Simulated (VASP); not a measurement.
Calculation: PBE GGA, VASP's PBE PAW potentials (set 64) (plane waves; VASP).

Input for VASP

### INCAR
```
ALGO  =  Fast
EDIFF  =  1E-6
ENCUT  =  400
GGA  =  PE
ISMEAR  =  0
ISPIN  =  2
ISYM  =  0
LASPH  =  .TRUE.
LCHARG  =  .FALSE.
LHYPERFINE  =  .TRUE.
LORBIT  =  11
LREAL  =  Auto
LWAVE  =  .TRUE.
MAGMOM  =  63*0.0317
NELM  =  100
NELMIN  =  4
NUPDOWN  =  2
PREC  =  Normal
SIGMA  =  0.05
SYSTEM  =  CSi62
```

KPOINTS:
```
Automatic
0
gamma
1 1 1
```

POSCAR:
```
CSi62
1
   10.9370747000     0.0000000000     0.0000000000
    0.0000000000    10.9370747000     0.0000000000
    0.0000000000     0.0000000000    10.9370747000
Si C
62 1
Direct
  0.4992955266   0.9995072061   0.9995532939
  0.6297438058   0.1232244067   0.1233359847
  0.7521608569   0.2488222551   0.9969016343
  0.8769723597   0.3725168659   0.1229969188
  0.7522245316   0.9964870278   0.2485910754
  0.8769673144   0.1229037426   0.3721369455
  0.0004019404   0.9995977836   0.9994990914
  0.1280196270   0.1241107726   0.1241343216
  0.2529366137   0.2503757789   0.0009371383
  0.3810347943   0.3760553409   0.1298857125
  0.5007924585   0.5002099858   0.0002253475
  0.6259035460   0.6221355680   0.1278390334
  0.7492652646   0.7479182105   0.9998241811
  0.8766070173   0.8715801047   0.1234527335
  0.2526420225   0.0005582623   0.2503739405
  0.3803473609   0.1289842936   0.3762987221
  0.5077919341   0.2474716994   0.2487949632
  0.7496290201   0.4927719239   0.2472702689
  0.8706345538   0.6201510870   0.3743913685
  0.5004295826   0.9996348461   0.5005374734
  0.6254431683   0.1276059594   0.6220518622
  0.7488521293   0.2466103634   0.4922095065
  0.8699109857   0.3746288298   0.6192659782
  0.7492816246   0.9998243617   0.7480052340
  0.8763906721   0.1236738218   0.8716668406
  0.0008365969   0.5000315036   0.9991065009
  0.1286553709   0.6222325988   0.1294925274
  0.2491345030   0.7501313890   0.0028224643
  0.3776387595   0.8712096883   0.1293957234
  0.0022437579   0.2487607501   0.2485901671
  0.1258009269   0.3743508766   0.3744280335
  0.2580936820   0.4999263622   0.2595980661
  0.3879669109   0.6125626386   0.4009996346
  0.5003559191   0.7418767113   0.2590099997
  0.6255176409   0.8741315033   0.3744584885
  0.0007870883   0.9991142881   0.5002678961
  0.1285407029   0.1295301727   0.6224503070
  0.2579908281   0.2594596221   0.5000711589
  0.3879740282   0.4010157436   0.6124308955
  0.5992937617   0.6126166598   0.6125455230
  0.7407948370   0.7418308768   0.4995221826
  0.8706987210   0.8712279477   0.6222994634
  0.2490373646   0.0026712709   0.7504605112
  0.3775888697   0.1294410664   0.8713244425
  0.5002487941   0.2590465137   0.7419001746
  0.6255137523   0.3743868942   0.8741960330
  0.7406145047   0.4995220803   0.7417778216
  0.8706619802   0.6221270998   0.8712902385
  0.9993858063   0.7472109349   0.2507041927
  0.1266777884   0.8739469218   0.3749604194
  0.9990456753   0.4992192898   0.4991429817
  0.1229217783   0.6257274381   0.6260465453
  0.2500422234   0.7490827719   0.5022799303
  0.3734628773   0.8762352468   0.6262768074
  0.9988992224   0.2507772367   0.7469408687
  0.1266954266   0.3749015500   0.8738993389
  0.2502562565   0.5019496641   0.7492373967
  0.3736049875   0.6258246186   0.8766559984
  0.4970587883   0.7495570135   0.7500077444
  0.6255373769   0.8740925534   0.8740755854
  0.9967841602   0.7501879089   0.7504646613
  0.1249224154   0.8747830003   0.8749582170
  0.4670902055   0.5331870962   0.5331444889
```

POTCAR, in this order: Si C (PBE.64 set). Program: vasp_gam. Read from the step before: WAVECAR.

The supercell is sampled at Γ alone, which is coarse: total energies, pressure and levels can be off, energies of defects by several tenths of an eV.

Estimate the energy per atom (σ→0).

| Item | Result |
|---|---|
| energy per atom (σ→0) | -513.2 kJ/mol of atoms |

File OSZICAR:
```
       N       E                     dE             d eps       ncg     rms          rms(c)
DAV:   1    -0.335095484105E+03   -0.33510E+03   -0.34492E-05   936   0.117E-02    0.889E-03
RMM:   2    -0.335095479490E+03    0.46153E-05   -0.13421E-05   665   0.557E-03    0.354E-03
RMM:   3    -0.335095480006E+03   -0.51649E-06   -0.34332E-06   532   0.338E-03    0.223E-03
RMM:   4    -0.335095480065E+03   -0.58390E-07   -0.10014E-06   437   0.169E-03
   1 F= -.33509548E+03 E0= -.33509051E+03  d E =-.993634E-02  mag=     2.0000
```

The cell is a supercell with a defect, built from Si (diamond): C_Si-vac_Si. It is neutral and held in the triplet state by NUPDOWN = 2; this run alone doesn't show whether the singlet lies lower.
